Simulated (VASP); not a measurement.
All values below come from PBE GGA, VASP's PBE PAW potentials (set 64) (plane waves; VASP 6.6.1).

A VASP calculation is set up with these files.

INCAR:
```
SYSTEM=Ga32As31Si
PREC=Normal; ENCUT=400; LREAL=Auto
LASPH=.TRUE.; ISYM=0; NELECT=257.0
EDIFF=1E-6; NELM=100; NELMIN=4
ALGO=Fast; LMAXMIX=4
ISMEAR=0; SIGMA=0.05
GGA=PE
ISPIN=2; MAGMOM=64*0.0156; NUPDOWN=1
LWAVE=.TRUE.; LCHARG=.FALSE.; LORBIT=11
LHYPERFINE=.TRUE.
```

**POSCAR**
```
Ga32As31Si
1
   11.5222104216     0.0000000000     0.0000000000
    0.0000000000    11.5222104216     0.0000000000
    0.0000000000     0.0000000000    11.5222104216
Ga As Si
32 31 1
Direct
  0.5007443815   0.0005305002   0.0007386854
  0.7499433913   0.2499306951   0.0011635769
  0.7500132097   0.0009333210   0.2498899652
  0.9998803184   0.0000857932   0.0001116572
  0.2507500071   0.2508095403   0.0008282950
  0.4998710601   0.4998369663   0.0012048130
  0.7493310247   0.7494389100   0.0006629882
  0.2500856043   0.0000484226   0.2504067199
  0.5044389577   0.2541611375   0.2558694494
  0.7450809196   0.4951116579   0.2550724115
  0.5000137579   0.0004223195   0.5003188729
  0.7463003178   0.2540666435   0.4968110996
  0.7494298187   0.0001575459   0.7498713933
  0.9994129778   0.4993153521   0.0007112254
  0.2501103249   0.7498575957   0.0001023370
  0.9990322061   0.2499669823   0.2499774145
  0.2511822187   0.5000001769   0.2498967506
  0.4999100374   0.7488445414   0.2501202382
  0.9995698880   0.0003075286   0.4993175549
  0.2503484783   0.2498662336   0.5001849544
  0.5039274315   0.4955155372   0.4968572662
  0.7501086670   0.7491222770   0.5000145301
  0.2501352015   0.0000520931   0.7499232718
  0.4999823150   0.2497224008   0.7495963560
  0.7500650161   0.5001897869   0.7494711461
  0.9995435933   0.7494853781   0.2506626309
  0.9992894666   0.5002103109   0.4999741593
  0.2505718865   0.7494364920   0.4992276882
  0.9998807717   0.2505349073   0.7501004021
  0.2500544473   0.4995572939   0.7500154950
  0.5006320563   0.7496858302   0.7499442279
  0.9999214142   0.7499066752   0.7498975706
  0.6241291458   0.1254910325   0.1256507784
  0.8744945534   0.3757227380   0.1255160425
  0.8747629166   0.1252367638   0.3757964402
  0.1249861547   0.1251020330   0.1250010628
  0.3756335637   0.3740058576   0.1257907511
  0.6257095794   0.6245132621   0.1254804302
  0.8749814827   0.8749632219   0.1250882102
  0.3749225927   0.1248599536   0.3745945286
  0.8746719996   0.6246707200   0.3742766123
  0.6257134439   0.1249875629   0.6250756662
  0.8751671085   0.3744403978   0.6251937768
  0.8749015199   0.1250250482   0.8751206193
  0.1250172098   0.6249061021   0.1251065821
  0.3750977489   0.8749075354   0.1250758095
  0.1249887259   0.3750755596   0.3748902779
  0.3753826698   0.6245103303   0.3759194532
  0.6250323267   0.8749236153   0.3749544156
  0.1248268025   0.1248920184   0.6251028841
  0.3748180909   0.3754561948   0.6252794030
  0.6243215796   0.6249557183   0.6250555304
  0.8749672696   0.8750208263   0.6249751999
  0.3749839176   0.1249534442   0.8752481505
  0.6249931741   0.3750005288   0.8751788024
  0.8750310020   0.6250058422   0.8751844645
  0.1249540913   0.8748560865   0.3750979478
  0.1250822829   0.6250549784   0.6249598960
  0.3749703042   0.8747987204   0.6250966438
  0.1250431732   0.3749940931   0.8754229799
  0.3750649073   0.6248937470   0.8751381070
  0.6249942020   0.8750020954   0.8753020647
  0.1250106952   0.8750143478   0.8749924606
  0.6249995985   0.3747977783   0.3767708616
```

### KPOINTS
```
Automatic mesh
0
Gamma
1 1 1
0 0 0
```

POTCAR, in this order: Ga As Si (PBE.64 set). Program: vasp_gam. Read from the step before: WAVECAR.

The resulting files:

OSZICAR:
```
       N       E                     dE             d eps       ncg     rms          rms(c)
DAV:   1    -0.253519689801E+03   -0.25352E+03   -0.21061E-05   760   0.895E-03    0.386E-03
RMM:   2    -0.253519689267E+03    0.53385E-06   -0.35623E-06   515   0.348E-03    0.169E-03
RMM:   3    -0.253519689081E+03    0.18556E-06   -0.15612E-06   486   0.170E-03    0.755E-04
RMM:   4    -0.253519689094E+03   -0.12837E-07   -0.35678E-07   325   0.832E-04
   1 F= -.25351969E+03 E0= -.25351767E+03  d E =-.403349E-02  mag=     1.0000
```

**OUTCAR**
```
------------------------ aborting loop because EDIFF is reached ----------------------------------------
  FORCE on cell =-STRESS in cart. coord.  units (eV):
  Direction    XX          YY          ZZ          XY          YZ          ZX
  --------------------------------------------------------------------------------------
  Total       23.8918192     23.8863801     23.8985756      0.0643140      0.0104144     -0.0580596
  in kB       25.0237501     25.0180534     25.0308266      0.0673610      0.0109078     -0.0608104
  external PRESSURE =      25.0242100 kB  Pullay stress =       0.0000000 kB
  volume of cell :     1529.70
      direct lattice vectors                 reciprocal lattice vectors
    11.522210422  0.000000000  0.000000000     0.086788903  0.000000000  0.000000000
     0.000000000 11.522210422  0.000000000     0.000000000  0.086788903  0.000000000
     0.000000000  0.000000000 11.522210422     0.000000000  0.000000000  0.086788903
  FREE ENERGIE OF THE ION-ELECTRON SYSTEM (eV)
  ---------------------------------------------------
  free  energy   TOTEN  =      -253.5196890940 eV

  energy  without entropy=     -253.5156556012  energy(sigma->0) =     -253.51767235

 total charge

# of ion       s       p       d       tot
------------------------------------------
    1        1.073   1.144   0.127   2.345
    2        1.077   1.139   0.126   2.342
    3        1.077   1.139   0.126   2.341
    4        1.077   1.142   0.126   2.345
    5        1.073   1.144   0.127   2.345
    6        1.077   1.139   0.126   2.342
    7        1.073   1.144   0.127   2.344
    8        1.073   1.144   0.127   2.344
    9        1.091   1.168   0.118   2.377
   10        1.091   1.168   0.118   2.376
   11        1.077   1.138   0.126   2.341
   12        1.090   1.173   0.119   2.382
   13        1.073   1.145   0.127   2.346
   14        1.073   1.144   0.127   2.345
   15        1.077   1.142   0.126   2.345
   16        1.077   1.139   0.126   2.342
   17        1.077   1.139   0.126   2.342
   18        1.077   1.139   0.126   2.341
   19        1.073   1.145   0.127   2.345
   20        1.077   1.138   0.126   2.341
   21        1.090   1.173   0.119   2.382
   22        1.077   1.139   0.126   2.341
   23        1.077   1.142   0.126   2.345
   24        1.077   1.139   0.126   2.341
   25        1.077   1.138   0.126   2.341
   26        1.073   1.144   0.127   2.345
   27        1.077   1.139   0.126   2.341
   28        1.073   1.145   0.127   2.346
   29        1.073   1.145   0.127   2.345
   30        1.073   1.145   0.127   2.345
   31        1.073   1.145   0.127   2.345
   32        1.077   1.142   0.126   2.345
   33        1.208   1.596   0.024   2.828
   34        1.208   1.596   0.024   2.828
   35        1.208   1.596   0.024   2.828
   36        1.209   1.595   0.024   2.827
   37        1.208   1.596   0.024   2.828
   38        1.208   1.596   0.024   2.828
   39        1.209   1.595   0.024   2.827
   40        1.208   1.595   0.024   2.827
   41        1.208   1.596   0.024   2.828
   42        1.208   1.596   0.024   2.828
   43        1.208   1.596   0.024   2.828
   44        1.209   1.595   0.024   2.827
   45        1.209   1.595   0.024   2.827
   46        1.209   1.595   0.024   2.827
   47        1.212   1.591   0.024   2.826
   48        1.208   1.596   0.024   2.828
   49        1.212   1.591   0.024   2.826
   50        1.209   1.595   0.024   2.828
   51        1.208   1.596   0.024   2.828
   52        1.208   1.596   0.024   2.828
   53        1.209   1.595   0.024   2.828
   54        1.209   1.595   0.024   2.828
   55        1.212   1.591   0.024   2.826
   56        1.209   1.595   0.024   2.828
   57        1.206   1.599   0.024   2.829
   58        1.209   1.595   0.024   2.828
   59        1.209   1.595   0.024   2.828
   60        1.206   1.599   0.024   2.829
   61        1.209   1.595   0.024   2.828
   62        1.206   1.599   0.024   2.829
   63        1.211   1.595   0.024   2.829
   64        0.754   0.949   0.000   1.702
--------------------------------------------------
tot         72.690  87.053   4.753 164.496

 magnetization (x)

# of ion       s       p       d       tot
------------------------------------------
    1        0.012   0.001  -0.000   0.012
    2        0.018   0.001  -0.000   0.019
    3        0.018   0.001  -0.000   0.019
    4        0.017   0.001  -0.000   0.018
    5        0.012   0.001  -0.000   0.012
    6        0.018   0.001  -0.000   0.019
    7        0.012   0.001  -0.000   0.012
    8        0.012   0.001  -0.000   0.012
    9        0.010   0.003  -0.000   0.012
   10        0.010   0.003  -0.000   0.012
   11        0.018   0.001  -0.000   0.019
   12        0.010   0.002  -0.000   0.012
   13        0.012   0.001  -0.000   0.012
   14        0.012   0.001  -0.000   0.012
   15        0.016   0.001  -0.000   0.017
   16        0.018   0.001  -0.000   0.019
   17        0.018   0.001  -0.000   0.019
...
```
(Selected blocks of OUTCAR.)

The cell is charged, with a uniform compensating background.  The supercell is sampled at Γ alone, which is coarse: total energies, pressure and levels can be off, energies of defects by several tenths of an eV.

The cell is a supercell with a defect, built from GaAs (zinc blende): Si_As, charge -2. Si on an As site is a single acceptor, full at charge -1. The further electron here goes into the conduction band, and its spin is spread over the whole cell, so this is not a localised -2 state of the defect.
